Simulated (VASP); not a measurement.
Highest phonon frequency on the path of Si (diamond) against the volume, from finite displacements in a 3×3×3 supercell. These are LDA (Ceperley-Alder, Perdew-Zunger), VASP's LDA PAW potentials (set 64) (plane waves; VASP 6.6.1) values and carry that method's errors.  The supercell's k-mesh was 3×3×3 at 19.321 Å³/atom and 2×2×2 at all other volumes. Fit ln ω as a straight line in ln V.

```json
[
 {"V (Å³/atom)": "19.321", "ln(ω/cm⁻¹)": "6.2604"},
 {"V (Å³/atom)": "19.715", "ln(ω/cm⁻¹)": "6.2431"},
 {"V (Å³/atom)": "20.109", "ln(ω/cm⁻¹)": "6.2234"},
 {"V (Å³/atom)": "20.504", "ln(ω/cm⁻¹)": "6.2041"}
]
```

Fit the rows as the text says and predict the value at 20.898.

The slope is -0.95, which would be a Grüneisen parameter of 0.95 for this mode, but the change of k-mesh after the first row makes the line too flat: the rows on the 2×2×2 mesh alone fall more steeply. The line misses the rows by up to 0.0011 and gives 6.1865 at 20.898. The run gave 6.1851, -0.0014 from the line, a miss as small as the shift from the change of mesh and so no sign of curvature.

Runs of the series that failed, ran out of time, didn't relax or are held back are left out.

The compound is Si in the diamond structure.
